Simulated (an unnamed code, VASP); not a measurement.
# AlGaAs2: VASP beside the unnamed code, part 2 of 2

Wanted: the spread between two codes on one cell, functional and k mesh. The cell is taken from a series of runs on this material, whose earlier steps may have relaxed, scaled, displaced or heated it; both programs get it as it stands.

VASP 6.6.1 and the unnamed code.

So far: Set-up; VASP: relaxation of cell and atoms, PBEsol, pair 1.

### Step 3. The unnamed code: relaxation of cell and atoms, PBEsol, pair 1

Level of this step: the unnamed code beside VASP: Kohn-Sham DFT, plane waves, PBEsol (unnamed code).

The unnamed code runs on its PAW soft_1 files.

The same cell, functional, mesh and smearing now go to the unnamed code.

input.yaml reads:

```yaml
crystal:
  lattice:
    - [0.0, 5.6565, 5.6565]
    - [5.6565, 0.0, 5.6565]
    - [5.6565, 5.6565, 0.0]
  atoms:
    - { symbol: As, position: [0.375, 0.375, 0.375] }
    - { symbol: As, position: [0.375, 0.375, 0.875] }
    - { symbol: As, position: [0.375, 0.875, 0.375] }
    - { symbol: As, position: [0.375, 0.875, 0.875] }
    - { symbol: As, position: [0.875, 0.375, 0.375] }
    - { symbol: As, position: [0.875, 0.375, 0.875] }
    - { symbol: As, position: [0.875, 0.875, 0.375] }
    - { symbol: As, position: [0.875, 0.875, 0.875] }
    - { symbol: Ga, position: [1.0, 0.5, 0.5] }
    - { symbol: Ga, position: [0.5, 0.0, 0.0] }
    - { symbol: Ga, position: [0.5, 0.5, 0.0] }
    - { symbol: Ga, position: [0.5, 0.5, 0.5] }
    - { symbol: Al, position: [0.0, 0.0, 0.0] }
    - { symbol: Al, position: [0.0, 0.0, 0.5] }
    - { symbol: Al, position: [0.0, 0.5, 0.0] }
    - { symbol: Al, position: [0.5, 1.0, 0.5] }
kpoints:
  mp_grid: { grid: [4, 4, 4] }
scf:
  occupations: { method: fermi_dirac, width: 0.02 }
hamiltonian:
  xc: pbesol
  pseudopotentials: { kind: paw, paw: { folder: soft_1 }, xc_functional: pbe }
basis:
  ecutwfc: 600
output:
  forces: true
  stress: true
relax:
  f_tol: 0.005
  max_steps: 70
  cell: { stress_tol: 0.02, p_target: 0 }
```

The run is started by

```
dft run input.yaml --threads 4 --pin off --max-ram 10240MiB --backend cpu --events-out ev --progress --plain --runs-dir out
```

Numbers of over 12 decimals in the logs are rounded to 6 here.

The log of the run:

```text
Engine: dft, x86_64-unknown-linux-gnu
Pseudopotentials: kind: paw
Pseudopotential: As, paw, valence charge 15, recommended cutoff 420 eV (normal), soft_1/As.paw
Pseudopotential: Ga, paw, valence charge 13, recommended cutoff 420 eV (normal), soft_1/Ga.paw
Pseudopotential: Al, paw, valence charge 3, recommended cutoff 420 eV (normal), soft_1/Al.paw
Functional definition: PBEsol
  exchange = pbesol_x
  correlation = pbesol_c
Crystal: 16 atoms, lattice volume = 361.971 Å³
Basis set: ecut = 600 eV, 12039 PW (Γ), exchange–correlation on 128×128×128 points (8 copies of the dense FFT grid, shifted against one another)
Bands: 111, of which v1, the nominal top of the filled ones, is band 92 counted from 1 (91 counted from 0)
Symmetry: 4 space group operations
Space group: Ima2 (ITA 46), of the structure as read, at distance tolerance 7.1e-5 Å
k-points: 18 of 64 (time reversal used)
Non-local potential: As, projectors of the file, l = 0: 2, l = 1: 2, l = 2: 3, l = 3: 1
Non-local potential: Ga, projectors of the file, l = 0: 2, l = 1: 2, l = 2: 3, l = 3: 1
Non-local potential: Al, projectors of the file, l = 0: 2, l = 1: 2, l = 2: 1
PAW form: soft (Blöchl's): semilocal exchange-correlation on the pseudo side does not see the compensation charge
PAW frozen core: As, regenerated for the run's functional, and the local potential with it (the file was generated under x = pbe(κ = 0.804, μ = 0.219515), c = pbe(β = 0.066725))
PAW frozen core: Ga, regenerated for the run's functional, and the local potential with it (the file was generated under x = pbe(κ = 0.804, μ = 0.219515), c = pbe(β = 0.066725))
PAW frozen core: Al, regenerated for the run's functional, and the local potential with it (the file was generated under x = pbe(κ = 0.804, μ = 0.219515), c = pbe(β = 0.066725))
PAW one-centre angular grid: As, 590 points (default); XC on 64 Gauss nodes
PAW one-centre angular grid: Ga, 590 points (default); XC on 64 Gauss nodes
PAW one-centre angular grid: Al, 110 points (default); XC on 64 Gauss nodes
Initial density: superposition of atomic densities (chi_scale 0.1, normalization cell, long waves kept (reshape's long-wave potential 0.03 eV rms))
Initial wavefunctions: pseudopotential atomic-orbital guess
Functional: x = pbesol(κ = 0.804, μ = 0.123457), c = pbesol(β = 0.046)
SCF iter   1: F=—  HF=-55582.387986 eV  |F-HF|=—  |Δ(HF+E_count)|=         —  Δρ=4.20e-2  dr2=4.49e0  ethr=3.10e-3  ⟨swp⟩=6.1  Hψ=7471  notcnv=0  defer=19
preconditioner: auto → Resta (q_TF=auto, 2.437 Å⁻¹)  ε∞=3.4  [insulator: Δε(μ)=1.056 eV  Ē_g=12.757 eV  σ=0.020 eV  W_gap=1.00  n_scr=88 (ndim 8)  ℏωp=19.9 eV  f_vac=0.000  D(μ)=0.00/eV (n_scr^D=0)  ε∞_Penn≈3.4]
SCF iter   2: F=—  HF=-55581.606171 eV  |F-HF|=—  |Δ(HF+E_count)|=   7.82e-1  Δρ=2.27e-2  dr2=1.47e0  ethr=2.44e-3  ⟨swp⟩=2.0  Hψ=2418  notcnv=0  defer=228
SCF iter   3: F=—  HF=-55581.243005 eV  |F-HF|=—  |Δ(HF+E_count)|=   3.63e-1  Δρ=3.48e-3  dr2=4.60e-2  ethr=7.97e-4  ⟨swp⟩=2.1  Hψ=2822  notcnv=0  defer=228
SCF iter   4: F=—  HF=-55581.201658 eV  |F-HF|=—  |Δ(HF+E_count)|=   4.13e-2  Δρ=1.91e-3  dr2=1.05e-2  ethr=2.50e-5  ⟨swp⟩=3.0  Hψ=3469  notcnv=0  defer=228
SCF iter   5: F=—  HF=-55581.208351 eV  |F-HF|=—  |Δ(HF+E_count)|=   6.69e-3  Δρ=4.53e-4  dr2=7.96e-4  ethr=5.73e-6  ⟨swp⟩=2.0  Hψ=2820  notcnv=0  defer=228
SCF iter   6: F=—  HF=-55581.208672 eV  |F-HF|=—  |Δ(HF+E_count)|=   3.21e-4  Δρ=1.69e-4  dr2=1.10e-4  ethr=4.33e-7  ⟨swp⟩=2.0  Hψ=3426  notcnv=0  defer=228
SCF iter   7: F=—  HF=-55581.208681 eV  |F-HF|=—  |Δ(HF+E_count)|=   9.28e-6  Δρ=6.23e-5  dr2=8.40e-6  ethr=5.98e-8  ⟨swp⟩=2.0  Hψ=3246  notcnv=0  defer=228
SCF iter   8: F=—  HF=-55581.208784 eV  |F-HF|=—  |Δ(HF+E_count)|=   1.03e-4  Δρ=1.09e-5  dr2=4.53e-7  ethr=4.56e-9  ⟨swp⟩=2.0  Hψ=2909  notcnv=0  defer=228
SCF iter   9: F=—  HF=-55581.208784 eV  |F-HF|=—  |Δ(HF+E_count)|=   5.48e-7  Δρ=3.10e-6  dr2=4.51e-8  ethr=5.43e-11  ⟨swp⟩=4.2  Hψ=7037  notcnv=0
SCF iter  10: F=-55581.208784 eV  HF=-55581.208784 eV  |F-HF|=2.37e-9  |Δ(HF+E_count)|=   3.45e-8  Δρ=1.40e-6  dr2=7.21e-9  ethr=2.45e-11  ⟨swp⟩=4.0  Hψ=6315  notcnv=0
SCF 1 converged in 10 iterations: F = -55581.208784 eV  dr2 = 7.21e-9
  greatest PAW one-centre occupation: 0.999 electrons in one spin orbital (limit 2), on the As atom at site 0 (counted from 0), in its partial waves of l = 2
relax step   1: F+E_penalty+E_count = -55581.20878408 eV  Δ(F+E_penalty+E_count) = +0.000e0 eV  max|allowed force component| = 3.721e-2 eV/Å  Δτ_max = 0.0000 Å  P = +0.429 GPa  Ω = 361.971 Å³  (10 SCF iters, dr2 threshold 1.00e-7 eV, accepted)
[...]
relax step   2: F+E_penalty+E_count = -55581.21212470 eV  Δ(F+E_penalty+E_count) = -3.341e-3 eV  max|allowed force component| = 5.546e-3 eV/Å  Δτ_max = 0.0055 Å  P = +0.032 GPa  Ω = 363.985 Å³  energy of the carried Pulay correction = -2.287e-5 eV  (5 SCF iters, dr2 threshold 4.79e-7 eV, accepted)
[...]
relax step   3: F+E_penalty+E_count = -55581.21215522 eV  Δ(F+E_penalty+E_count) = -3.052e-5 eV  max|allowed force component| = 1.360e-3 eV/Å  Δτ_max = 0.0013 Å  P = -0.003 GPa  Ω = 364.160 Å³  energy of the carried Pulay correction = -2.486e-5 eV  (6 SCF iters, dr2 threshold 3.68e-9 eV, accepted)
[...]
relax step   4: F+E_penalty+E_count = -55581.21217825 eV  Δ(F+E_penalty+E_count) = -2.304e-5 eV  max|allowed force component| = 1.361e-3 eV/Å  Δτ_max = 0.0000 Å  P = -0.003 GPa  Ω = 364.160 Å³  stress off target by 3.15e-3 GPa  SCF on the basis re-selected at this cell (its energy is not comparable with the rows above)  (5 SCF iters)
basis re-selected at this cell: Δ(F+E_penalty+E_count) = -2.304e-5 eV, ΔP = +0.000 GPa vs the last step (what re-selecting the basis moved, of the pressure what is left beyond the Pulay correction that the steps carried, after the strain that the cell walked since its last selection, with what the two solves' SCF thresholds leave and, on support functions, any second-order correction that the steps lacked; it is no measure of the basis error at this ecutwfc). The dense FFT grid was sized anew with the basis: this SCF ran on 72×72×72 points, the steps before it on 64×64×64, so part of this shift can come from that change (see relax.cell in the input reference). [rest of the remark cut]
SCF converged after 5 iterations
Free energy (F): -55581.212178 eV
Harris-Foulkes:  -55581.212178 eV  (|F-HF|=2.47e-10)
Internal energy: -55581.212178 eV  (E = F + TS)
E sigma→0 (E₀):  -55581.212178 eV
Fermi energy:    7.289339 eV
--- Per-component energies (eV) ---
  E_band       = -2425.846117
  E_kinetic    = 1321.193063
  E_local      = -25502.725124  (includes V_loc(G=0)·N_el)
  E_nonlocal   = -3461.375945
  E_hartree    = 14350.719633
  E_xc         = -960.479105
  E_vxc        = -931.201833  (∫ρ·V_xc dr)
  E_paw        = -25407.060555  (= ΣΔE_a)
  E_vpaw       = -2553.175819  (= ΣTr[D̂ρ^β])
  E_aug_tail   = 0.000059  (compensation charges beyond the density's cutoff)
  E_ewald      = -15932.744118
  E_core_change = 11.259914  (= ΣΔE_core)
  E_smearing   = -0.000000  (= −TS)
  E_closure    = -0.000000  (closes the sum)
  Σ components = -55581.212178   (vs F -55581.212178, Δ=0.00e0)
--- Forces (eV/Å), atoms counted from 1 ---
  atom   1  As     0.00020262    -0.00020262    -0.00048122
  atom   2  As    -0.00020262     0.00020262    -0.00048122
  atom   3  As     0.00080989    -0.00081086     0.00012026
  atom   4  As     0.00081086    -0.00080989     0.00012026
  atom   5  As    -0.00080989     0.00081086     0.00012026
  atom   6  As    -0.00081086     0.00080989     0.00012026
  atom   7  As     0.00020719    -0.00020719     0.00126526
  atom   8  As    -0.00020719     0.00020719     0.00126526
  atom   9  Ga    -0.00022259     0.00022259    -0.00005086
  atom  10  Ga     0.00022259    -0.00022259    -0.00005086
  atom  11  Ga     0.00000000     0.00000000     0.00004806
  atom  12  Ga     0.00000000     0.00000000     0.00004806
  atom  13  Al     0.00000000     0.00000000    -0.00136138
  atom  14  Al     0.00000000     0.00000000    -0.00136138
  atom  15  Al     0.00133627    -0.00133627     0.00033950
  atom  16  Al    -0.00133627     0.00133627     0.00033950
  max |Σ_I F_I| component: 2.35e-7 eV/Å
--- Stress (GPa, compression-positive) ---
       -0.002910      -0.000239       0.000000
       -0.000239      -0.002910      -0.000000
        0.000000      -0.000000      -0.001939
  P = ⅓ Tr σ = -0.0026 GPa (-0.026 kbar)
--- Relaxed structure (3 steps of the walk, 3 accepted, 1 SCFs on fresh bases) ---
  F+E_penalty+E_count = -55581.21217825 eV   max|allowed force component| = 1.361e-3 eV/Å   (the final SCF, on the basis selected at the relaxed cell)
  cell:  # Å, volume = 364.1604 Å³
    - [6.689503903416153e-5, 5.667476, 5.668698]
    - [5.667476, 6.689503903416153e-5, 5.668698]
    - [5.667543, 5.667543, 0]
  atoms:
    - { symbol: As, position: [0.375242, 0.374710, 0.375024] }
    - { symbol: As, position: [0.374710, 0.375242, 0.875024] }
    - { symbol: As, position: [0.374874, 0.875131, 0.375113] }
    - { symbol: As, position: [0.374874, 0.875131, 0.874882] }
    - { symbol: As, position: [0.875131, 0.374874, 0.374882] }
    - { symbol: As, position: [0.875131, 0.374874, 0.875113] }
    - { symbol: As, position: [0.875159, 0.875041, 0.374900] }
    - { symbol: As, position: [0.875041, 0.875159, 0.874900] }
    - { symbol: Ga, position: [0.999930, 0.500055, 0.500007] }
    - { symbol: Ga, position: [0.500055, -6.950903339414394e-5, 7.371673779954513e-6] }
    - { symbol: Ga, position: [0.500159, 0.500159, -0.000158832] }
    - { symbol: Ga, position: [0.500159, 0.500159, 0.499841] }
    - { symbol: Al, position: [-0.000234737, -0.000234737, 0.000234737] }
    - { symbol: Al, position: [-0.000234737, -0.000234737, 0.500235] }
    - { symbol: Al, position: [-0.00071548, 0.500721, -2.618947037014152e-6] }
    - { symbol: Al, position: [0.500721, 0.999285, 0.499997] }
```

Together with a second run for the bands and any earlier pass of the relaxation (not shown), it took 2.6 min on 4 threads of Intel Xeon at 2.80GHz (Skylake/Cascade Lake), shared host.

In the SCF lines HF is the Harris–Foulkes energy and dr2 the Hartree energy of the density residual, in eV; the loop may stop once dr2 is under the threshold and the program's other checks hold. Hψ counts applications of the Hamiltonian.

### Step 4. Side by side

Known differences besides the potentials themselves: the data sets hold 184 valence electrons in the unnamed code (on its PAW soft_1 files) and 104 in VASP; the cutoff is 600 eV in the unnamed code and 500 eV in VASP; the unnamed code makes its cores anew for this functional, VASP keeps those of its PBE data sets; the unnamed code adds a Pulay correction to the stress that steers its cell, VASP none. Total energies have different zeros and are not compared.

Both answers:

| quantity | unnamed code | VASP | difference |
| --- | --- | --- | --- |
| volume (Å³) | 364.16 | 365.17 | -0.28 % |
| edge a after relaxation, in the typed setting (Å) | 8.016 | 8.023 | -0.09 % |

### Step 5. VASP: relaxation of cell and atoms, PBEsol, pair 2

The relaxed volume is the usual yardstick between codes: in a stiff, nearly cubic crystal its relative difference is about their pressure difference at one cell divided by the bulk modulus.

INCAR reads:

```
SYSTEM = AlGa3As4
PREC = Accurate
ENCUT = 500
EDIFF = 1E-07
NELM = 120
ISMEAR = -1
SIGMA = 0.02
LREAL = .FALSE.
ALGO = Normal
GGA = PS
NBANDS = 78
LORBIT = 11
LWAVE = .FALSE.
LCHARG = .FALSE.
ISIF = 3
IBRION = 2
NSW = 80
EDIFFG = -0.005
LASPH = .TRUE.
GGA_COMPAT = .FALSE.
NELMIN = 4
EFERMI = MIDGAP
KPAR = 4
```

POSCAR reads:

```
AlGa3As4
1.0
    0.0000000000      5.6547500000      5.6547500000
    5.6547500000      0.0000000000      5.6547500000
    5.6547500000      5.6547500000      0.0000000000
As Ga Al
8 6 2
Direct
    0.3750000000      0.3750000000      0.3750000000
    0.3750000000      0.3750000000      0.8750000000
    0.3750000000      0.8750000000      0.3750000000
    0.3750000000      0.8750000000      0.8750000000
    0.8750000000      0.3750000000      0.3750000000
    0.8750000000      0.3750000000      0.8750000000
    0.8750000000      0.8750000000      0.3750000000
    0.8750000000      0.8750000000      0.8750000000
    0.0000000000      0.5000000000      0.0000000000
    0.0000000000      0.5000000000      0.5000000000
    0.5000000000      0.0000000000      0.0000000000
    0.5000000000      0.0000000000      0.5000000000
    0.5000000000      0.5000000000      0.0000000000
    0.5000000000      0.5000000000      0.5000000000
    0.0000000000      0.0000000000      0.0000000000
    0.0000000000      0.0000000000      0.5000000000
```

KPOINTS reads:

```
Automatic mesh
0
Gamma
4 4 4
0 0 0
```

The projector-augmented-wave data sets are As, Ga_d and Al (PBE family, release 64).

The run is started by

```
mpirun -np 4 vasp_std
```

The log of the run:

```text
[banner, memory and clock lines left out]
running    4 mpi-ranks, on    1 nodes
[...]
[... a notice as in an earlier step ...]

 LDA part: xc-table for (Slater+PW92), standard interpolation
 POSCAR, INCAR and KPOINTS ok, starting setup
[...]
entering main loop
       N       E                     dE             d eps       ncg     rms          rms(c)
DAV:   1     0.118066613651E+04    0.11807E+04   -0.50373E+04  3102   0.199E+03
DAV:   2     0.161441733404E+03   -0.10192E+04   -0.97331E+03  3032   0.583E+02
DAV:   3    -0.563506625686E+02   -0.21779E+03   -0.20463E+03  3384   0.185E+02
DAV:   4    -0.753505140512E+02   -0.19000E+02   -0.18701E+02  3354   0.531E+01
[...]
DAV:  15    -0.746055290854E+02   -0.36097E-06   -0.12996E-06  3354   0.227E-02    0.672E-04
DAV:  16    -0.746055291901E+02   -0.10475E-06   -0.77758E-07  2832   0.380E-03    0.353E-04
DAV:  17    -0.746055291768E+02    0.13302E-07   -0.34472E-08  1770   0.134E-03
   1 F= -.74605529E+02 E0= -.74605529E+02  d E =-.746055E+02
[... from here on, the cycles between the ionic steps are left out ...]
   2 F= -.74609033E+02 E0= -.74609033E+02  d E =-.350397E-02
   3 F= -.74609817E+02 E0= -.74609817E+02  d E =-.428759E-02
   4 F= -.74609898E+02 E0= -.74609898E+02  d E =-.816588E-04
   5 F= -.74609915E+02 E0= -.74609915E+02  d E =-.986215E-04
[...]
reached required accuracy - stopping structural energy minimisation
```

From OUTCAR (step 5):

```text
  Total        0.0122597      0.0122597      0.0045757      0.0007991      0.0000000      0.0000000
  in kB        0.0539287      0.0539287      0.0201280      0.0035150      0.0000000      0.0000000
  external PRESSURE =       0.0426618 kB  Pullay stress =       0.0000000 kB

 POSITION                                       TOTAL-FORCE (eV/Angst)
 -----------------------------------------------------------------------------------
      4.25139      4.25139      4.25086        -0.000000     -0.000000      0.000443
      7.08564      7.08564      4.25086        -0.000000     -0.000000      0.000443
      7.08533      4.25170      7.08479         0.002939     -0.002939      0.000253
      9.91958      7.08596      7.08479         0.002939     -0.002939      0.000253
      4.25170      7.08533      7.08479        -0.002939      0.002939      0.000253
      7.08596      9.91958      7.08479        -0.002939      0.002939      0.000253
      7.08564      7.08564      9.91867        -0.000000     -0.000000      0.000776
      9.91990      9.91990      9.91867        -0.000000     -0.000000      0.000776
      8.50447     11.33534      8.50150         0.000132     -0.000132     -0.000709
      5.67021      8.50108      8.50150         0.000132     -0.000132     -0.000709
     11.33534      8.50447      8.50150        -0.000132      0.000132     -0.000709
      8.50108      5.67021      8.50150        -0.000132      0.000132     -0.000709
      8.50277      8.50277      5.66957         0.000000      0.000000     -0.000090
      5.66851      5.66851      5.66957         0.000000      0.000000     -0.000090
      5.66851      5.66851     11.33249         0.000000      0.000000     -0.000217
      8.50277      8.50277     11.33249         0.000000      0.000000     -0.000217
 -----------------------------------------------------------------------------------
    total drift:                                0.000000      0.000000     -0.000459

  FREE ENERGIE OF THE ION-ELECTRON SYSTEM (eV)
  ---------------------------------------------------
  free  energy   TOTEN  =       -74.6099153844 eV

  energy  without entropy=      -74.6099153805  energy(sigma->0) =      -74.60991538

[... 1 part as in an earlier step ...]

[... 3 further parts left out ...]
[key lines of the parts left out:]
E-fermi :   4.0705
```

### Step 6. The unnamed code: relaxation of cell and atoms, PBEsol, pair 2

The same cell, functional, mesh and smearing now go to the unnamed code.

The cell is taken from a series of runs on this material, whose earlier steps may have relaxed, scaled, displaced or heated it; both programs get it as it stands.

input.yaml, the sections that differ from step 3:

```yaml
crystal:
  lattice:
    - [0.0, 5.65475, 5.65475]
    - [5.65475, 0.0, 5.65475]
    - [5.65475, 5.65475, 0.0]
  atoms:
    - { symbol: As, position: [0.375, 0.375, 0.375] }
    - { symbol: As, position: [0.375, 0.375, 0.875] }
    - { symbol: As, position: [0.375, 0.875, 0.375] }
    - { symbol: As, position: [0.375, 0.875, 0.875] }
    - { symbol: As, position: [0.875, 0.375, 0.375] }
    - { symbol: As, position: [0.875, 0.375, 0.875] }
    - { symbol: As, position: [0.875, 0.875, 0.375] }
    - { symbol: As, position: [0.875, 0.875, 0.875] }
    - { symbol: Ga, position: [0.0, 0.5, 0.0] }
    - { symbol: Ga, position: [1.0, 0.5, 0.5] }
    - { symbol: Ga, position: [0.5, 0.0, 0.0] }
    - { symbol: Ga, position: [0.5, 1.0, 0.5] }
    - { symbol: Ga, position: [0.5, 0.5, 0.0] }
    - { symbol: Ga, position: [0.5, 0.5, 0.5] }
    - { symbol: Al, position: [0.0, 0.0, 0.0] }
    - { symbol: Al, position: [0.0, 0.0, 0.5] }
# kpoints, scf, hamiltonian, basis, output, relax: as in step 3
```

The run is started by

```
dft run input.yaml --threads 4 --pin off --max-ram 10240MiB --backend cpu --events-out ev --progress --plain --runs-dir out
```

The log of the run:

```text
[...]
Crystal: 16 atoms, lattice volume = 361.635 Å³
Basis set: ecut = 600 eV, 12039 PW (Γ), exchange–correlation on 128×128×128 points (8 copies of the dense FFT grid, shifted against one another)
Bands: 123, of which v1, the nominal top of the filled ones, is band 102 counted from 1 (101 counted from 0)
Symmetry: 8 space group operations
[...]
- { symbol: Ga, position: [0.999744, 0.500251, 0.500002] }
    - { symbol: Ga, position: [0.500251, -0.000255933, 2.2872484402580717e-6] }
    - { symbol: Ga, position: [0.500251, 0.999744, 0.500002] }
    - { symbol: Ga, position: [0.500244, 0.500244, -0.00024446] }
    - { symbol: Ga, position: [0.500244, 0.500244, 0.499756] }
    - { symbol: Al, position: [-0.000319179, -0.000319179, 0.000319179] }
    - { symbol: Al, position: [-0.000319179, -0.000319179, 0.500319] }
[key lines of the parts left out:]
SCF converged after 5 iterations
Free energy (F): -62018.062466 eV
Fermi energy:    7.623045 eV
P = ⅓ Tr σ = -0.0021 GPa (-0.021 kbar)
```

Together with a second run for the bands and any earlier pass of the relaxation (not shown), it took 3.8 min on 4 threads of Arm Neoverse V1, shared host.

### Step 7. Side by side

What differs besides the data sets and the points named for the pairs above, as far as they apply: the data sets hold 204 valence electrons in the unnamed code (on its PAW soft_1 files) and 124 in VASP. Total energies have different zeros and are not compared.

Both answers:

| quantity | unnamed code | VASP | difference |
| --- | --- | --- | --- |
| volume (Å³) | 363.36 | 364.22 | -0.24 % |
| edge a after relaxation, in the typed setting (Å) | 8.009 | 8.016 | -0.08 % |

### Step 8. Results

```json
{"difference in volume (relaxation of cell and atoms, PBEsol, pair 1)": "-0.28 %", "difference in volume (relaxation of cell and atoms, PBEsol, pair 2)": "-0.24 %"}
```

What this shows: The difference in volume is -0.28 % (relaxation of cell and atoms, PBEsol, pair 1), within the 1.2 % picked in this series as the mark of a large difference, as far as the stopping tolerances let one tell. The data sets hold unlike numbers of valence electrons (184 in the unnamed code and 104 in VASP and 204 in the unnamed code and 124 in VASP), so part of the differences may come from the potentials. Such differences can come from data sets, numerical settings and the points named under the comparisons, not from the functional's error against experiment.

[Lines on the potential files, build, host, timing and source positions are cut from VASP's logs without a mark.]

[Logs are printed without paths, hosts, clocks, repeated set-up lines and the standing remarks that a program may print on its own settings, such as how far it seeks lower states.]

[Hosts, paths, dates, database ids (printed as entryN), source tags and the programs' standing remarks are cut or masked in the printed files.]

[VASP runs that did not converge can be left out without a line of their own.]
